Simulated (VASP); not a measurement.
VASP runs on Ho (hcp) share one base input (PBE GGA, plane waves, VASP's PBE PAW potentials (set 64)) and change the settings named in each case.

File KPOINTS:
```
Automatic mesh
0
Gamma
11 11 6
0 0 0
```

**POSCAR**
```
Ho
11.46790
  0.1562650529  -0.2629531126   0.0000000000
  0.1562650529   0.2629531126   0.0000000000
  0.0000000000   0.0000000000   0.5000000000
Ho
2
Direct
  0.3333330000   0.6666670000   0.2500000000
  0.6828340000   0.3495000000   0.7500000000
```

INCAR:
```
SYSTEM=Ho
PREC=Accurate; ENCUT=400; LREAL=F
LASPH=T
EDIFF=1E-6; NELM=100; ALGO=Normal
LMAXMIX=6
ISMEAR=1; SIGMA=0.1
GGA=PE
ISIF=2
LWAVE=F; LCHARG=F
```

POTCAR, in this order: Ho_3 (PBE.64 set). Program: vasp_std.

| change | E(σ→0) (eV/atom) | pressure (GPa) | largest force (eV/Å) | −TS (eV) |
|---|---|---|---|---|
| base run | -4.5039 | 0.47 | 0.075 | 0.0011 |
| ISMEAR = -1, SIGMA = 0.01 | -4.5037 | 0.47 | 0.085 | -0.0013 |
| ISMEAR = 2, SIGMA = 0.02 | -4.5036 | 0.46 | 0.095 | -0.0001 |
| SIGMA = 0.2 | -4.5030 | 0.46 | 0.069 | -0.0011 |
| ISMEAR = 2, SIGMA = 0.3 | -4.5023 | 0.47 | 0.067 | -0.0027 |
| ISMEAR = 0, SIGMA = 0.01 | -4.5036 | 0.46 | 0.094 | -0.0003 |
| ISMEAR = -1, SIGMA = 0.3 | -4.5248 | 1.40 | 0.077 | -0.8088 |
| ISMEAR = -5, SIGMA removed | -4.5023 | 0.53 | 0.059 | 0.0000 |
| ISMEAR = -4, SIGMA removed | -4.4831 | 0.66 | 0.061 | 0.0000 |
 The 4f electrons are frozen in the core of the lanthanide potential, so the 4f levels and their magnetism are missing. Only one k-mesh was run, so the spread of the forces at small smearing widths may come from the mesh as well as from the smearing.

Left out are runs that ran out of time, are held back, or changed the cell or the kind of run, fixed moments of cells without a moment, rows past the twelfth, gaps on odd meshes, pressures of charged cells and columns that move by less than the noise.

The compound is Ho in the hcp structure. The cell was not relaxed at this level, it is distorted from the ideal structure.
